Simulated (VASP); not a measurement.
The cell holds one Ca (fcc) (111) slab, with vacuum along c, ions free to move until forces fall under 0.03 eV/Å, no reconstruction beyond this cell, dipole correction on.

Input:

```xyz
3
Lattice="3.9067 0.0000 0.0000 -1.9533 3.3833 0.0000 0.0000 0.0000 24.4212" Properties=species:S:1:pos:R:3 pbc="T T T"
Ca     0.0000     2.2555     9.1166
Ca     0.0000     0.0000    12.2106
Ca     1.9533     1.1278    15.3046
```

All values below come from PBE GGA, VASP's PBE PAW potentials (set 64) (plane waves; VASP 6.6.1). Settings: 400 eV cut-off, 8×8×1 Γ-centred mesh, first-order Methfessel-Paxton smearing of 0.10 eV, potentials Ca_sv.

```yaml
surface_energy: 28 meV/Å²
work_function: 2.91 eV
band gap (on the k-mesh): none (metal, semimetal or under 0.01 eV)
```

The cell is a thin slab with vacuum, built from Ca (fcc): (111) face.
